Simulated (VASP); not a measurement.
Level of theory: optB88-vdW, VASP's PBE PAW potentials (set 64) (plane waves; VASP).

VASP input:

**INCAR**
```
SYSTEM = PtTe2
PREC = Accurate
ENCUT = 520
EDIFF = 1E-7
NELM = 100
ALGO = Normal
LREAL = .FALSE.
LASPH = .TRUE.
ISMEAR = -5
GGA = BO
PARAM1 = 0.1833333333
PARAM2 = 0.22
LUSE_VDW = .TRUE.
AGGAC = 0.0
LMAXMIX = 6
LWAVE = .FALSE.
LCHARG = .TRUE.
LORBIT = 11
NEDOS = 601
ISIF = 2
LEFG = .TRUE.
```

File POSCAR:
```
PtTe2
10.7637480
  0.1898642120  -0.3288544253   0.0000000000
  0.1898642120   0.3288544253   0.0000000000
  0.0000000000   0.0000000000   0.4999999917
Te Pt
2 1
Direct
  0.3333330000   0.6666670000   0.2575700012
  0.6666670000   0.3333330000   0.7424299988
  0.0000000000   0.0000000000   0.0000000000
```

**KPOINTS**
```
Automatic mesh
0
Gamma
10 10 7
0 0 0
```

POTCAR, in this order: Te Pt (PBE.64 set). Program: vasp_std.

Output of the run:

### OSZICAR
```
       N       E                     dE             d eps       ncg     rms          rms(c)
DAV:   1     0.116710939780E+03    0.11671E+03   -0.93945E+03  2416   0.124E+03
DAV:   2    -0.287416911007E+01   -0.11959E+03   -0.11741E+03  3065   0.215E+02
DAV:   3    -0.735418922475E+01   -0.44800E+01   -0.44479E+01  2925   0.448E+01
DAV:   4    -0.741481372968E+01   -0.60625E-01   -0.60613E-01  3372   0.558E+00
DAV:   5    -0.741545515276E+01   -0.64142E-03   -0.64085E-03  3016   0.463E-01    0.118E+01
DAV:   6    -0.720565424451E+01    0.20980E+00   -0.24711E+00  2463   0.145E+01    0.820E+00
DAV:   7    -0.708432791556E+01    0.12133E+00   -0.60653E-01  2442   0.798E+00    0.357E+00
DAV:   8    -0.706672550617E+01    0.17602E-01   -0.60445E-02  2659   0.213E+00    0.989E-01
DAV:   9    -0.706574809584E+01    0.97741E-03   -0.99075E-03  2589   0.962E-01    0.373E-01
DAV:  10    -0.706595934989E+01   -0.21125E-03   -0.13851E-03  2764   0.279E-01    0.746E-02
DAV:  11    -0.706601065260E+01   -0.51303E-04   -0.12081E-04  2890   0.949E-02    0.655E-02
DAV:  12    -0.706601134330E+01   -0.69070E-06   -0.12882E-05  2764   0.264E-02    0.305E-02
DAV:  13    -0.706598471425E+01    0.26629E-04   -0.57992E-06  2540   0.199E-02    0.630E-03
DAV:  14    -0.706597918718E+01    0.55271E-05   -0.98236E-07  2960   0.782E-03    0.144E-03
DAV:  15    -0.706597751669E+01    0.16705E-05   -0.69590E-08  1459   0.225E-03    0.349E-04
DAV:  16    -0.706597772279E+01   -0.20610E-06   -0.76811E-09  1298   0.678E-04    0.176E-04
DAV:  17    -0.706597791943E+01   -0.19664E-06   -0.11802E-09  1263   0.326E-04    0.607E-05
DAV:  18    -0.706597794976E+01   -0.30330E-07   -0.22457E-10  1270   0.137E-04
   1 F= -.70659779E+01 E0= -.70659779E+01  d E =0.000000E+00
```

File OUTCAR:
```
------------------------ aborting loop because EDIFF is reached ----------------------------------------
  FORCE on cell =-STRESS in cart. coord.  units (eV):
  Direction    XX          YY          ZZ          XY          YZ          ZX
  --------------------------------------------------------------------------------------
  Total        0.0230919      0.0230918     -0.0981503      0.0000000      0.0000000      0.0000000
  in kB        0.4751514      0.4751513     -2.0195969      0.0000000      0.0000000      0.0000000
  external PRESSURE =      -0.3564314 kB  Pullay stress =       0.0000000 kB
  volume of cell :       77.86
      direct lattice vectors                 reciprocal lattice vectors
     2.043650533 -3.539706162  0.000000000     0.244660225 -0.141254663  0.000000000
     2.043650533  3.539706162  0.000000000     0.244660225  0.141254663  0.000000000
     0.000000000  0.000000000  5.381873911     0.000000000  0.000000000  0.185808887
  FREE ENERGIE OF THE ION-ELECTRON SYSTEM (eV)
  ---------------------------------------------------
  free  energy   TOTEN  =        -7.0659779498 eV

  energy  without entropy=       -7.0659779498  energy(sigma->0) =       -7.06597795

 total charge

# of ion       s       p       d       tot
------------------------------------------
    1        1.404   1.859   0.060   3.322
    2        1.404   1.859   0.060   3.322
    3        0.649   0.575   8.075   9.299
--------------------------------------------------
tot          3.458   4.292   8.195  15.944

 Electric field gradients after diagonalization (V/A^2)
 (convention: |V_zz| > |V_xx| > |V_yy|)
----------------------------------------------------------------------
 ion       V_xx      V_yy      V_zz     asymmetry (V_yy - V_xx)/ V_zz
----------------------------------------------------------------------
   1       0.500     0.499    -0.998       0.001
   2       0.500     0.499    -0.998       0.001
   3     -55.783   -55.783   111.565       0.000
```
(Selected blocks of OUTCAR.)

For a metal the tetrahedron method with Blöchl corrections gives inexact stress and forces.

The compound is PtTe2 in the 1T layered structure. It was relaxed first, which changed the volume by +6 %.
